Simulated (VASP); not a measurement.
A convergence study with VASP on SiC (zinc blende): one setting is varied, all else stays as given below, so the limit is that of these other settings.

```
CSi
1.0
    0.00000     2.18000     2.18000
    2.18000     0.00000     2.18000
    2.18000     2.18000     0.00000
Si C
1 1
Direct
  0.00000   0.00000   0.00000
  0.25000   0.25000   0.25000
```

Level of theory: LDA (Ceperley-Alder, Perdew-Zunger), VASP's LDA PAW potentials (set 64) (plane waves; VASP). The tightest run used: 700 eV cut-off, 20×20×20 Γ-centred mesh, tetrahedra with Blöchl corrections, potentials Si C.

Gaps are read on the run's mesh, which can miss a band edge.

### Question
The settings run are 3×3×3 mesh; 4×4×4 mesh; 5×5×5 mesh; 6×6×6 mesh; 7×7×7 mesh; 8×8×8 mesh; 9×9×9 mesh; 10×10×10 mesh; 11×11×11 mesh; 12×12×12 mesh; 13×13×13 mesh; 14×14×14 mesh; 15×15×15 mesh; 16×16×16 mesh; 17×17×17 mesh; 18×18×18 mesh; 19×19×19 mesh; 20×20×20 mesh. From which on does the stress (every component) stay within 0.1 GPa of the tightest run?

### Answer
From 6×6×6 mesh on: it is off by 0.04 there and by no more than 0.1 in any finer run, while 5×5×5 mesh is off by 0.12.
```tsv
setting	E (eV/atom)	pressure (GPa)	gap on the mesh (eV)	irreducible k-points	difference judged (GPa)
3×3×3 mesh	-8.0674	-3.02	2.406	4	1.51
4×4×4 mesh	-8.2576	-4.15	1.252	8	0.38
5×5×5 mesh	-8.3035	-4.41	1.750	10	0.12
6×6×6 mesh	-8.3160	-4.49	1.300	16	0.04
7×7×7 mesh	-8.3197	-4.51	1.542	20	0.02
8×8×8 mesh	-8.3209	-4.52	1.307	29	0.01
9×9×9 mesh	-8.3213	-4.52	1.450	35	0.00
10×10×10 mesh	-8.3215	-4.52	1.308	47	0.00
11×11×11 mesh	-8.3215	-4.52	1.404	56	0.00
12×12×12 mesh	-8.3215	-4.53	1.308	72	0.00
13×13×13 mesh	-8.3215	-4.53	1.377	84	0.00
14×14×14 mesh	-8.3215	-4.52	1.308	104	0.00
15×15×15 mesh	-8.3215	-4.53	1.359	120	0.00
16×16×16 mesh	-8.3215	-4.53	1.308	145	0.00
17×17×17 mesh	-8.3215	-4.53	1.348	165	0.00
18×18×18 mesh	-8.3215	-4.53	1.308	195	0.00
19×19×19 mesh	-8.3215	-4.53	1.340	220	0.00
20×20×20 mesh	-8.3215	-4.53	1.308	256	0.00
```

The compound is SiC in the zinc blende structure. The cell was not relaxed at this level.
